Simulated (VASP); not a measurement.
# Pd in VASP: further runs, part 2 of 2

VASP 6.6.1.

## 3. Single point, PBE, collinear spin, ferromagnetic start

Input file INCAR:

```
  ALGO = Normal
  EDIFF = 1E-7
  ENCUT = 520
  GGA = PE
  ISIF = 2
  ISMEAR = -1
  ISPIN = 2
  LASPH = T
  LCHARG = F
  LMAXMIX = 4
  LORBIT = 11
  LREAL = F
  LWAVE = F
  MAGMOM = 0.3
  NBANDS = 15
  NELM = 150
  PREC = Accurate
  SIGMA = 0.1
```

Input file KPOINTS:

```
k-points
0
Gamma
  20 20 1
```

Input file POSCAR:

```
Pd
1.0
    3.0690000000      0.0000000000      0.0000000000
   -1.5345000000      2.6578320000      0.0000000000
    0.0000000000      0.0000000000     14.0000000000
Pd
1
Direct
    0.0000000000      0.0000000000      0.5000000000
```

Potentials or basis: VASP PAW PBE potentials, release 64 (Pd).

Launch:

```bash
> cat potpaw_PBE.64/Pd/POTCAR > POTCAR
> mpirun -np 1 vasp_std > vasp.out
```

OUTCAR:

```text
EDIFF = 1E-7
   ENCUT = 520
   GGA = PE
   ISIF = 2
   ISMEAR = -1
   ISPIN = 2
   LASPH = T
   LORBIT = 11
   LREAL = F
   NELM = 150
   PREC = Accurate

 ion  position               nearest neighbor table
   1  0.000  0.000  0.500-

  LATTYP: Found a hexagonal cell.
 ALAT       =     3.0690000000
 C/A-ratio  =     4.5617464972

  Lattice vectors:

 A1 = (   3.0690000000,   0.0000000000,   0.0000000000)
 A2 = (  -1.5345000000,   2.6578320000,   0.0000000000)
 A3 = (   0.0000000000,   0.0000000000,  14.0000000000)

Analysis of symmetry for initial positions (statically):
=====================================================================
 Subroutine PRICEL returns:
 Original cell was already a primitive cell.

 Routine SETGRP: Setting up the symmetry group for a
 hexagonal supercell.

 Subroutine GETGRP returns: Found 24 space group operations
 (whereof 24 operations were pure point group operations)
 out of a pool of 24 trial point group operations.

The static configuration has the point symmetry D_6h.

Analysis of symmetry for dynamics (positions and initial velocities):
=====================================================================
 Subroutine PRICEL returns:
 Original cell was already a primitive cell.

 Routine SETGRP: Setting up the symmetry group for a
 hexagonal supercell.

 Subroutine GETGRP returns: Found 24 space group operations
 (whereof 24 operations were pure point group operations)
 out of a pool of 24 trial point group operations.

The dynamic configuration has the point symmetry D_6h.

Analysis of structural, dynamic, and magnetic symmetry:
=====================================================================
 Subroutine PRICEL returns:
 Original cell was already a primitive cell.

 Routine SETGRP: Setting up the symmetry group for a
 hexagonal supercell.

 Subroutine GETGRP returns: Found 24 space group operations
 (whereof 24 operations were pure point group operations)
 out of a pool of 24 trial point group operations.

[... 159 lines left out ...]
      3      -5.0286      1.00000
      4      -4.4644      0.99947
      5      -3.8854      0.85138
      6      -3.8854      0.85138
      7      -1.0334      0.00000
      8       1.6759      0.00000
      9       2.8057      0.00000
     10       3.3589      0.00000
     11       6.3508      0.00000
     12       7.1493      0.00000
     13      11.5864      0.00000
     14      12.5114      0.00000
[... 403 lines left out ...]
      4      -4.1343      0.98572
      5      -4.1158      0.98287
      6      -3.0913      0.00204
      7       1.6373      0.00000
      8       3.6875      0.00000
      9       5.0068      0.00000
     10       5.3074      0.00000
     11       6.8957      0.00000
     12       8.5411      0.00000
     13       9.0019      0.00000
     14       9.9993      0.00000
     15      10.5208      0.00000

 [... further k-points ...]

 spin component 2

 k-point     1 :       0.0000    0.0000    0.0000
  band No.  band energies     occupation
      1      -6.6706      1.00000
      2      -4.8801      0.99999
      3      -4.8801      0.99999
      4      -4.3221      0.99779
      5      -3.7171      0.51574
      6      -3.7171      0.51573
      7      -0.9978      0.00000
      8       1.6769      0.00000
      9       2.8097      0.00000
     10       3.3608      0.00000
     11       6.3547      0.00000
     12       7.1592      0.00000
     13      11.5885      0.00000
     14      12.5241      0.00000
[... 403 lines left out ...]
      4      -3.9720      0.93158
      5      -3.9509      0.91689
      6      -3.0067      0.00087
      7       1.6840      0.00000
      8       3.6884      0.00000
      9       5.0147      0.00000
     10       5.3065      0.00000
     11       6.9546      0.00000
     12       8.5496      0.00000
     13       9.0085      0.00000
     14      10.0502      0.00000
     15      10.5488      0.00000

 [... further k-points ...]

------------------------ aborting loop because EDIFF is reached ----------------------------------------

  FORCE on cell =-STRESS in cart. coord.  units (eV):
  Direction    XX          YY          ZZ          XY          YZ          ZX
  --------------------------------------------------------------------------------------
  -------------------------------------------------------------------------------------
  Total       -3.2116858     -3.2116859     -0.0071498      0.0000000      0.0000000      0.0000000
  in kB      -45.0599992    -45.0600004     -0.1003124      0.0000000      0.0000000      0.0000000
  external PRESSURE =     -30.0734373 kB  Pullay stress =       0.0000000 kB

 VOLUME and BASIS-vectors are now :
 -----------------------------------------------------------------------------
  energy-cutoff  :      520.00
  volume of cell :      114.20
      direct lattice vectors                 reciprocal lattice vectors
     3.069000000  0.000000000  0.000000000     0.325839036  0.188123252  0.000000000
    -1.534500000  2.657832000  0.000000000     0.000000000  0.376246505  0.000000000
     0.000000000  0.000000000 14.000000000     0.000000000  0.000000000  0.071428571

 POSITION                                       TOTAL-FORCE (eV/Angst)
 -----------------------------------------------------------------------------------
      0.00000      0.00000      7.00000         0.000000      0.000000      0.000000
 -----------------------------------------------------------------------------------
    total drift:                               -0.000000     -0.000000      0.000000

  FREE ENERGIE OF THE ION-ELECTRON SYSTEM (eV)
  ---------------------------------------------------
  free  energy   TOTEN  =        -3.5203194161 eV

  energy  without entropy=       -3.4081132791  energy(sigma->0) =       -3.46421635

 total charge

# of ion       s       p       d       tot
------------------------------------------
    1        0.324   0.106   8.516   8.946

 magnetization (x)

# of ion       s       p       d       tot
------------------------------------------
    1        0.005  -0.001   0.229   0.233
```

stdout:

```text
POSCAR found type information on POSCAR Pd
 POSCAR found :  1 types and       1 ions
 scaLAPACK will be used
 LDA part: xc-table for (Slater+PW92), standard interpolation
 POSCAR, INCAR and KPOINTS ok, starting setup
 FFT: planning ... GRIDC
 FFT: planning ... GRID_SOFT
 FFT: planning ... GRID
 WAVECAR not read
 entering main loop
```

Run time: 6.1 min. Hardware: 1 thread of AMD EPYC 7R43 (Zen 3), shared host; peak memory 0.3 GiB.

Results:

```yaml
Free_energy: -3.5203 eV
Net_moment: 0.24 μB per cell
Site_moments: Pd +0.23 μB
Valence_electrons_inside_the_program's_atomic_spheres: Pd 8.95
```
